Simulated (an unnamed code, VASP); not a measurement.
**C ((5,5) C nanotube): VASP beside the unnamed code**

Wanted: the spread between two codes on one cell, functional and k mesh. Of the first pair: The structure shown is the start of the unnamed-code relaxation below; VASP solves that cell, so the two are compared at the walk's first step.

Main program and level: unnamed code; plane waves, with VASP 6.6.1 beside it; PBE.

## Step 1: The starting structure

The cell holds 20 atoms: 20 C. Cell: a = 13.580 Å, b = 13.543 Å, c = 2.460 Å, α = 90.0°, β = 90.0°, γ = 90.0°. Vacuum lies along a and b. The structure's axis is c.

## Step 2: unnamed code: relaxation, PBE

The unnamed code runs on its default PAW (the set named soft_2) files.

The two programs are compared at the cell with which this relaxation starts, whose forces are those of its first step.

The input, input.yaml:

```yaml
crystal:
  lattice:
    - [13.58, 0.0, 0.0]
    - [0.0, 13.543, 0.0]
    - [0.0, 0.0, 2.4595121467]
  atoms:
    - { symbol: C, position: [0.728050048, 0.601806605, 0.0] }
    - { symbol: C, position: [0.749631854, 0.499994795, 0.0] }
    - { symbol: C, position: [0.250368189, 0.499994795, 0.5] }
    - { symbol: C, position: [0.271949994, 0.398182986, 0.5] }
    - { symbol: C, position: [0.332963722, 0.686014228, 0.5] }
    - { symbol: C, position: [0.422859543, 0.738057401, 0.5] }
    - { symbol: C, position: [0.422859543, 0.26193219, 0.5] }
    - { symbol: C, position: [0.526093653, 0.251052204, 0.5] }
    - { symbol: C, position: [0.624815938, 0.716772937, 0.5] }
    - { symbol: C, position: [0.701956416, 0.647125577, 0.5] }
    - { symbol: C, position: [0.701956416, 0.352864014, 0.5] }
    - { symbol: C, position: [0.744176799, 0.447951622, 0.5] }
    - { symbol: C, position: [0.255823243, 0.552037968, 0.0] }
    - { symbol: C, position: [0.298043626, 0.647125577, 0.0] }
    - { symbol: C, position: [0.298043626, 0.352864014, 0.0] }
    - { symbol: C, position: [0.375184105, 0.283216654, 0.0] }
    - { symbol: C, position: [0.473906389, 0.748937386, 0.0] }
    - { symbol: C, position: [0.5771405, 0.738057401, 0.0] }
    - { symbol: C, position: [0.5771405, 0.26193219, 0.0] }
    - { symbol: C, position: [0.667036321, 0.313975363, 0.0] }
kpoints:
  mp_grid: { grid: [1, 1, 33] }
scf:
  occupations: { method: fermi_dirac, width: 0.05 }
hamiltonian:
  xc: pbe
relax:
  cell: { fix: [a, b, alpha, beta, gamma] }
  max_steps: 60
```

Started as:

```
$ dft run input.yaml --threads 4 --pin off --max-ram 16384MiB --backend cpu --events-out ev --progress --plain --runs-dir out
```

Numbers of over 12 decimals in the logs are rounded to 6 here.

Log:

```text
Engine: dft, aarch64-unknown-linux-gnu
Pseudopotentials: kind: paw
Pseudopotential: C, paw, valence charge 4, recommended cutoff 420 eV (normal), C.paw
Functional definition: PBE
  parameter kappa = 0.804
  parameter beta = 0.066725
  exchange = pbe_x(kappa = kappa, mu = beta*pi^2/3)
  correlation = pbe_c(beta = beta)
Crystal: 20 atoms, lattice volume = 452.339 Å³
Basis set: ecut = 420 eV, 8765 PW (Γ), exchange–correlation on 192×192×36 points (8 copies of the dense FFT grid, shifted against one another)
Bands: 60, of which v1, the nominal top of the filled ones, is band 40 counted from 1 (39 counted from 0)
Symmetry: 4 space group operations
Space group: P21/m (ITA 11), of the structure as read, at distance tolerance 7.7e-5 Å
k-points: 17 of 33
Non-local potential: C, projectors of the file, l = 0: 2, l = 1: 2, l = 2: 1
PAW form: soft (Blöchl's): semilocal exchange-correlation on the pseudo side does not see the compensation charge
PAW one-centre angular grid: C, 110 points (default); XC on 64 Gauss nodes
Initial density: superposition of atomic densities (neutral atoms: chi_scale 0, normalization atom), corrected by the library's trained network
Initial wavefunctions: pseudopotential atomic-orbital guess
Functional: x = pbe(κ = 0.804, μ = 0.219515), c = pbe(β = 0.066725)
SCF iter   1: F=—  HF=-5015.298615 eV  |F-HF|=—  |Δ(HF+E_count)|=         —  Δρ=3.07e-3  dr2=4.28e-2  ethr=1.77e-3  ⟨swp⟩=14.1  Hψ=7363  notcnv=0  defer=86
preconditioner: auto → Resta (q_TF=auto, 2.044 Å⁻¹)  ε∞=2.2  [insulator: Δε(μ)=0.226 eV  Ē_g=14.345 eV  σ=0.050 eV  W_gap=0.81  n_scr=60 (ndim 8)  ℏωp=15.6 eV  f_vac=0.581  D(μ)=0.43/eV (n_scr^D=0)  ε∞_Penn≈2.2  vacuum switching on, ρ_ref=1.5e-2 e/Å³]
SCF iter   2: F=—  HF=-5015.306210 eV  |F-HF|=—  |Δ(HF+E_count)|=   7.59e-3  Δρ=1.54e-3  dr2=8.01e-3  ethr=5.35e-5  ⟨swp⟩=2.2  Hψ=1560  notcnv=0  defer=196
SCF iter   3: F=—  HF=-5015.310262 eV  |F-HF|=—  |Δ(HF+E_count)|=   4.05e-3  Δρ=3.78e-4  dr2=6.84e-4  ethr=1.00e-5  ⟨swp⟩=2.8  Hψ=1310  notcnv=0  defer=196
SCF iter   4: F=—  HF=-5015.311123 eV  |F-HF|=—  |Δ(HF+E_count)|=   8.61e-4  Δρ=7.21e-5  dr2=2.73e-5  ethr=8.55e-7  ⟨swp⟩=2.9  Hψ=1545  notcnv=0  defer=196
SCF iter   5: F=—  HF=-5015.311266 eV  |F-HF|=—  |Δ(HF+E_count)|=   1.43e-4  Δρ=5.53e-5  dr2=6.94e-5  ethr=3.41e-8  ⟨swp⟩=2.4  Hψ=1697  notcnv=0  defer=207
SCF iter   6: F=—  HF=-5015.311254 eV  |F-HF|=—  |Δ(HF+E_count)|=   1.16e-5  Δρ=6.38e-6  dr2=3.50e-7  ethr=3.41e-8  ⟨swp⟩=2.0  Hψ=1211  notcnv=0  defer=207
SCF iter   7: F=—  HF=-5015.311254 eV  |F-HF|=—  |Δ(HF+E_count)|=   7.23e-8  Δρ=4.01e-6  dr2=2.33e-7  ethr=1.25e-10  ⟨swp⟩=5.0  Hψ=3628  notcnv=0
SCF iter   8: F=-5015.311254 eV  HF=-5015.311254 eV  |F-HF|=1.82e-9  |Δ(HF+E_count)|=   3.51e-8  Δρ=9.79e-7  dr2=6.04e-9  ethr=1.25e-10  ⟨swp⟩=3.0  Hψ=3384  notcnv=0
SCF 1 converged in 8 iterations: F = -5015.311254 eV  dr2 = 6.04e-9
  greatest PAW one-centre occupation: 0.675 electrons in one spin orbital (limit 2), on the C atom at site 14 (counted from 0), in its partial waves of l = 0
relax step   1: F+E_penalty+E_count = -5015.31125394 eV  Δ(F+E_penalty+E_count) = +0.000e0 eV  max|allowed force component| = 2.707e-1 eV/Å  Δτ_max = 0.0000 Å  P = +2.679 GPa  Ω = 452.339 Å³  fix = [a, b, alpha, beta, gamma]  reactions: a +3.039, b +3.037 GPa; gamma -0.002 GPa/rad  (8 SCF iters, dr2 threshold 1.00e-7 eV, accepted)
[...]
relax step   3: F+E_penalty+E_count = -5015.43464871 eV  Δ(F+E_penalty+E_count) = -9.987e-3 eV  max|allowed force component| = 4.733e-2 eV/Å  Δτ_max = 0.0120 Å  P = +0.025 GPa  Ω = 453.447 Å³  energy of the carried Pulay correction = -1.467e-3 eV  fix = [a, b, alpha, beta, gamma]  reactions: a +0.037, b +0.035 GPa; gamma -0.002 GPa/rad  (6 SCF iters, dr2 threshold 1.94e-6 eV, accepted)
[...]
relax step   4: F+E_penalty+E_count = -5015.43483104 eV  Δ(F+E_penalty+E_count) = -1.823e-4 eV  max|allowed force component| = 1.441e-3 eV/Å  Δτ_max = 0.0012 Å  P = -0.008 GPa  Ω = 453.483 Å³  energy of the carried Pulay correction = -1.515e-3 eV  fix = [a, b, alpha, beta, gamma]  reactions: a -0.010, b -0.014 GPa; gamma -0.001 GPa/rad  (5 SCF iters, dr2 threshold 1.40e-7 eV, accepted)
[...]
relax step   5: F+E_penalty+E_count = -5015.43628693 eV  Δ(F+E_penalty+E_count) = -1.456e-3 eV  max|allowed force component| = 1.548e-3 eV/Å  Δτ_max = 0.0000 Å  P = -0.002 GPa  Ω = 453.483 Å³  fix = [a, b, alpha, beta, gamma]  reactions: a +0.001, b -0.003 GPa; gamma -0.001 GPa/rad  stress off target by 4.41e-3 GPa on what of the cell is left free  SCF on the basis re-selected at this cell (its energy is not comparable with the rows above)  (5 SCF iters)
basis re-selected at this cell: Δ(F+E_penalty+E_count) = -1.456e-3 eV, ΔP = +0.006 GPa vs the last step (what re-selecting the basis moved, of the pressure what is left beyond the Pulay correction that the steps carried, after the strain that the cell walked since its last selection, with what the two solves' SCF thresholds leave and, on support functions, any second-order correction that the steps lacked; it is no m [...]
SCF converged after 5 iterations
Free energy (F): -5015.436287 eV
Harris-Foulkes:  -5015.436287 eV  (|F-HF|=3.36e-9)
Internal energy: -5015.433854 eV  (E = F + TS)
E sigma→0 (E₀):  -5015.435071 eV
Entropy (-TS):   -0.002433 eV (-0.122 meV/atom)
Fermi energy:    0.196717 eV
--- Per-component energies (eV) ---
  E_band       = -724.904656
  E_kinetic    = 1813.906067
  E_local      = -16122.247531  (includes V_loc(G=0)·N_el)
  E_nonlocal   = 545.069197
  E_hartree    = 7179.752048
  E_xc         = -957.887449
  E_vxc        = -1185.742978  (∫ρ·V_xc dr)
  E_paw        = -1986.334043  (= ΣΔE_a)
  E_vpaw       = -135.393628  (= ΣTr[D̂ρ^β])
  E_aug_tail   = 0.000151  (compensation charges beyond the density's cutoff)
  E_ewald      = 4512.307704
  E_smearing   = -0.002433  (= −TS)
  E_closure    = 0.000000  (closes the sum)
  Σ components = -5015.436287   (vs F -5015.436287, Δ=0.00e0)
--- Forces (eV/Å), atoms counted from 1 ---
  atom   1  C      0.00057581    -0.00135925     0.00000000
  atom   2  C      0.00034334     0.00132248    -0.00000000
  atom   3  C     -0.00034334    -0.00132248     0.00000000
  atom   4  C     -0.00057581     0.00135925    -0.00000000
  atom   5  C      0.00080752     0.00106763    -0.00000000
  atom   6  C     -0.00119631    -0.00045181     0.00000000
  atom   7  C      0.00154762    -0.00035938     0.00000000
  atom   8  C     -0.00126150    -0.00042453     0.00000000
  atom   9  C      0.00109752    -0.00048922     0.00000000
  atom  10  C     -0.00064098     0.00127350    -0.00000000
  atom  11  C      0.00086820     0.00088340    -0.00000000
  atom  12  C     -0.00029781    -0.00142026     0.00000000
  atom  13  C      0.00029781     0.00142026    -0.00000000
  atom  14  C     -0.00086820    -0.00088340     0.00000000
  atom  15  C      0.00064098    -0.00127350     0.00000000
  atom  16  C     -0.00109752     0.00048922    -0.00000000
  atom  17  C      0.00126150     0.00042453    -0.00000000
  atom  18  C     -0.00154762     0.00035938    -0.00000000
  atom  19  C      0.00119631     0.00045181    -0.00000000
  atom  20  C     -0.00080752    -0.00106763     0.00000000
  max |Σ_I F_I| component: 4.34e-19 eV/Å
--- Stress (GPa, compression-positive) ---
        0.001195       0.000983       0.000000
        0.000983      -0.002935       0.000000
        0.000000       0.000000      -0.004405
  P = ⅓ Tr σ = -0.0020 GPa (-0.020 kbar)
--- Relaxed structure (4 steps of the walk, 4 accepted, 1 SCFs on fresh bases) ---
  F+E_penalty+E_count = -5015.43628693 eV   max|allowed force component| = 1.548e-3 eV/Å   (the final SCF, on the basis selected at the relaxed cell)
  cell:  # Å, volume = 453.4828 Å³
    - [13.58, 0, 0]
    - [0, 13.543, 0]
    - [0, 0, 2.465734]
  atoms:
    - { symbol: C, position: [0.731234, 0.603272, 0] }
    - { symbol: C, position: [0.753048, 0.500076, 0] }
    - { symbol: C, position: [0.246952, 0.499924, 0.500000] }
    - { symbol: C, position: [0.268766, 0.396728, 0.500000] }
    - { symbol: C, position: [0.330723, 0.688588, 0.500000] }
    - { symbol: C, position: [0.421794, 0.741394, 0.500000] }
    - { symbol: C, position: [0.421773, 0.258507, 0.500000] }
    - { symbol: C, position: [0.526406, 0.247529, 0.500000] }
    - { symbol: C, position: [0.626614, 0.719891, 0.500000] }
    - { symbol: C, position: [0.704773, 0.649280, 0.500000] }
    - { symbol: C, position: [0.704702, 0.350893, 0.500000] }
    - { symbol: C, position: [0.747495, 0.447259, 0.500000] }
    - { symbol: C, position: [0.252505, 0.552741, 0] }
    - { symbol: C, position: [0.295298, 0.649107, 0] }
    - { symbol: C, position: [0.295227, 0.350720, 0] }
    - { symbol: C, position: [0.373386, 0.280109, 0.0] }
    - { symbol: C, position: [0.473594, 0.752471, 0.0] }
    - { symbol: C, position: [0.578227, 0.741493, 0] }
    - { symbol: C, position: [0.578206, 0.258606, 0] }
    - { symbol: C, position: [0.669277, 0.311412, 0.0] }
```

The job ended after 46 s (4 threads of Arm Neoverse V1, shared host; peak memory 1.2 GiB).

(Continued in part 2 of 2.)

[Lines on the potential files, build, host, timing and source positions are cut from VASP's logs without a mark.]

[Logs are printed without paths, hosts, clocks, repeated set-up lines and the standing remarks that a program may print on its own settings, such as how far it seeks lower states.]

[Hosts, paths, dates, database ids (printed as entryN), source tags and the programs' standing remarks are cut or masked in the printed files.]

[VASP runs that did not converge can be left out without a line of their own.]
